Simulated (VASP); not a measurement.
OSZICAR of a VASP run on In$_{32}$P$_{31}$:

File OSZICAR:
```
       N       E                     dE             d eps       ncg     rms          rms(c)
DAV:   1     0.149578059630E+04    0.14958E+04   -0.84152E+04   632   0.107E+03
DAV:   2    -0.804614791787E+02   -0.15762E+04   -0.15103E+04   788   0.192E+02
DAV:   3    -0.268703181072E+03   -0.18824E+03   -0.18464E+03   760   0.692E+01
DAV:   4    -0.275230616223E+03   -0.65274E+01   -0.64726E+01   744   0.148E+01
DAV:   5    -0.275467955317E+03   -0.23734E+00   -0.23663E+00   840   0.278E+00    0.301E+01
RMM:   6    -0.263705297720E+03    0.11763E+02   -0.23145E+01   632   0.608E+00    0.173E+01
RMM:   7    -0.263043314610E+03    0.66198E+00   -0.22877E+01   635   0.585E+00    0.620E+00
RMM:   8    -0.262755995842E+03    0.28732E+00   -0.18100E+00   632   0.254E+00    0.376E+00
RMM:   9    -0.262732744703E+03    0.23251E-01   -0.77906E-01   632   0.145E+00    0.108E+00
RMM:  10    -0.262731150220E+03    0.15945E-02   -0.10761E-01   649   0.675E-01    0.615E-01
RMM:  11    -0.262735990820E+03   -0.48406E-02   -0.28141E-02   664   0.316E-01    0.412E-01
RMM:  12    -0.262737466840E+03   -0.14760E-02   -0.73144E-03   637   0.176E-01    0.139E-01
RMM:  13    -0.262738148058E+03   -0.68122E-03   -0.33419E-03   648   0.103E-01    0.127E-01
RMM:  14    -0.262738113881E+03    0.34178E-04   -0.63591E-04   672   0.462E-02    0.775E-02
RMM:  15    -0.262738136858E+03   -0.22977E-04   -0.53731E-04   636   0.389E-02    0.321E-02
RMM:  16    -0.262738143420E+03   -0.65622E-05   -0.11041E-04   629   0.182E-02    0.125E-02
RMM:  17    -0.262738141682E+03    0.17376E-05   -0.16456E-05   393   0.713E-03
   1 F= -.26273814E+03 E0= -.26271887E+03  d E =-.262738E+03  mag=     3.0000
       N       E                     dE             d eps       ncg     rms          rms(c)
DAV:   1    -0.262780795374E+03   -0.42652E-01   -0.11184E+00   720   0.182E+00    0.649E-01
RMM:   2    -0.262787350079E+03   -0.65547E-02   -0.86139E-02   632   0.599E-01    0.159E-01
RMM:   3    -0.262788494294E+03   -0.11442E-02   -0.15037E-02   647   0.273E-01    0.109E-01
RMM:   4    -0.262788464997E+03    0.29297E-04   -0.25272E-03   648   0.120E-01    0.629E-02
RMM:   5    -0.262788504461E+03   -0.39465E-04   -0.78996E-04   659   0.604E-02    0.274E-02
RMM:   6    -0.262788523854E+03   -0.19393E-04   -0.25101E-04   726   0.285E-02    0.252E-02
RMM:   7    -0.262788526037E+03   -0.21831E-05   -0.25124E-05   420   0.978E-03
   2 F= -.26278853E+03 E0= -.26276926E+03  d E =-.503844E-01  mag=     3.0000
       N       E                     dE             d eps       ncg     rms          rms(c)
DAV:   1    -0.262796257357E+03   -0.77335E-02   -0.40619E-01   688   0.110E+00    0.394E-01
RMM:   2    -0.262798624743E+03   -0.23674E-02   -0.31131E-02   632   0.361E-01    0.965E-02
RMM:   3    -0.262799042376E+03   -0.41763E-03   -0.54262E-03   648   0.165E-01    0.648E-02
RMM:   4    -0.262799034682E+03    0.76947E-05   -0.92120E-04   653   0.729E-02    0.388E-02
RMM:   5    -0.262799047335E+03   -0.12653E-04   -0.26830E-04   644   0.362E-02    0.164E-02
RMM:   6    -0.262799053688E+03   -0.63536E-05   -0.80731E-05   571   0.172E-02
   3 F= -.26279905E+03 E0= -.26277979E+03  d E =-.609120E-01  mag=     3.0000
       N       E                     dE             d eps       ncg     rms          rms(c)
DAV:   1    -0.262799188991E+03   -0.14166E-03   -0.96249E-03   768   0.169E-01    0.609E-02
RMM:   2    -0.262799244694E+03   -0.55704E-04   -0.72722E-04   632   0.549E-02    0.154E-02
RMM:   3    -0.262799254424E+03   -0.97297E-05   -0.12491E-04   618   0.252E-02    0.107E-02
RMM:   4    -0.262799254961E+03   -0.53690E-06   -0.24014E-05   402   0.114E-02
   4 F= -.26279925E+03 E0= -.26278000E+03  d E =-.611133E-01  mag=     3.0000
       N       E                     dE             d eps       ncg     rms          rms(c)
DAV:   1    -0.262804068900E+03   -0.48145E-02   -0.64504E-02   688   0.458E-01    0.171E-01
RMM:   2    -0.262804399522E+03   -0.33062E-03   -0.48643E-03   632   0.142E-01    0.485E-02
RMM:   3    -0.262804475142E+03   -0.75620E-04   -0.10190E-03   696   0.655E-02    0.333E-02
RMM:   4    -0.262804462238E+03    0.12904E-04   -0.12940E-04   635   0.264E-02    0.167E-02
RMM:   5    -0.262804465347E+03   -0.31088E-05   -0.55985E-05   584   0.150E-02
   5 F= -.26280447E+03 E0= -.26278520E+03  d E =-.521039E-02  mag=     3.0000
       N       E                     dE             d eps       ncg     rms          rms(c)
DAV:   1    -0.262806321767E+03   -0.18595E-02   -0.81447E-02   696   0.516E-01    0.193E-01
RMM:   2    -0.262806748169E+03   -0.42640E-03   -0.63220E-03   632   0.161E-01    0.547E-02
RMM:   3    -0.262806852156E+03   -0.10399E-03   -0.13485E-03   698   0.747E-02    0.387E-02
RMM:   4    -0.262806835349E+03    0.16807E-04   -0.17459E-04   635   0.303E-02    0.182E-02
RMM:   5    -0.262806840290E+03   -0.49404E-05   -0.71360E-05   605   0.172E-02
   6 F= -.26280684E+03 E0= -.26278757E+03  d E =-.758533E-02  mag=     3.0000
       N       E                     dE             d eps       ncg     rms          rms(c)
DAV:   1    -0.262806861893E+03   -0.26544E-04   -0.14227E-03   768   0.685E-02    0.278E-02
RMM:   2    -0.262806870063E+03   -0.81699E-05   -0.13694E-04   632   0.229E-02    0.885E-03
RMM:   3    -0.262806873109E+03   -0.30460E-05   -0.29397E-05   417   0.111E-02    0.634E-03
RMM:   4    -0.262806873452E+03   -0.34269E-06   -0.46703E-06   370   0.492E-03
   7 F= -.26280687E+03 E0= -.26278761E+03  d E =-.761849E-02  mag=     3.0000
       N       E                     dE             d eps       ncg     rms          rms(c)
DAV:   1    -0.262808394313E+03   -0.15212E-02   -0.45090E-02   688   0.377E-01    0.133E-01
RMM:   2    -0.262808659779E+03   -0.26547E-03   -0.34727E-03   632   0.121E-01    0.336E-02
RMM:   3    -0.262808722795E+03   -0.63016E-04   -0.70631E-04   683   0.567E-02    0.274E-02
RMM:   4    -0.262808717566E+03    0.52289E-05   -0.88759E-05   619   0.231E-02
   8 F= -.26280872E+03 E0= -.26278945E+03  d E =-.184411E-02  mag=     3.0000
       N       E                     dE             d eps       ncg     rms          rms(c)
DAV:   1    -0.262808838082E+03   -0.11529E-03   -0.19485E-02   736   0.247E-01    0.892E-02
RMM:   2    -0.262808944948E+03   -0.10687E-03   -0.14835E-03   632   0.788E-02    0.238E-02
RMM:   3    -0.262808976667E+03   -0.31719E-04   -0.33332E-04   693   0.378E-02    0.197E-02
RMM:   4    -0.262808975625E+03    0.10424E-05   -0.38010E-05   492   0.150E-02
   9 F= -.26280898E+03 E0= -.26278972E+03  d E =-.210217E-02  mag=     3.0000
       N       E                     dE             d eps       ncg     rms          rms(c)
DAV:   1    -0.262808993400E+03   -0.16733E-04   -0.12310E-03   720   0.630E-02    0.203E-02
RMM:   2    -0.262809000937E+03   -0.75361E-05   -0.96789E-05   626   0.204E-02    0.527E-03
RMM:   3    -0.262809001230E+03   -0.29322E-06   -0.12940E-05   357   0.846E-03    0.448E-03
RMM:   4    -0.262809000966E+03    0.26347E-06   -0.18922E-06   345   0.328E-03
  10 F= -.26280900E+03 E0= -.26278974E+03  d E =-.212751E-02  mag=     3.0000
       N       E                     dE             d eps       ncg     rms          rms(c)
DAV:   1    -0.262809479502E+03   -0.47827E-03   -0.29005E-02   688   0.299E-01    0.978E-02
RMM:   2    -0.262809648474E+03   -0.16897E-03   -0.20064E-03   632   0.943E-02    0.224E-02
RMM:   3    -0.262809688335E+03   -0.39861E-04   -0.40761E-04   672   0.446E-02    0.217E-02
RMM:   4    -0.262809687807E+03    0.52773E-06   -0.53516E-05   561   0.185E-02
  11 F= -.26280969E+03 E0= -.26279043E+03  d E =-.686841E-03  mag=     3.0000
```

### Question
Which electronic solver shows in the log?

### Answer
It is blocked Davidson (ALGO = Normal, or the opening steps of other solvers) and then RMM-DIIS (ALGO = Fast or VeryFast). The INCAR had ALGO = Fast.

### Question
How was spin treated?

### Answer
Collinear spin (ISPIN = 2): the summary line carries one mag value, 3.00 μB in the cell.

### Question
Can the final energy be trusted as converged?

### Answer
Self-consistency was reached. It stopped with EDIFF = 1E-5, NELM = 100, NSW = 60 and EDIFFG = -0.03 after 11 ionic steps (PBE GGA, plane waves, VASP's PBE PAW potentials (set 64)). The cell is charged, with a uniform compensating background. The supercell is sampled at Γ alone, which is coarse: total energies, pressure and levels can be off, energies of defects by several tenths of an eV.

The cell is a supercell with a defect, built from InP (zinc blende): vac_P, charge +2. The total moment is imposed (NUPDOWN), so this need not be the lowest spin state.
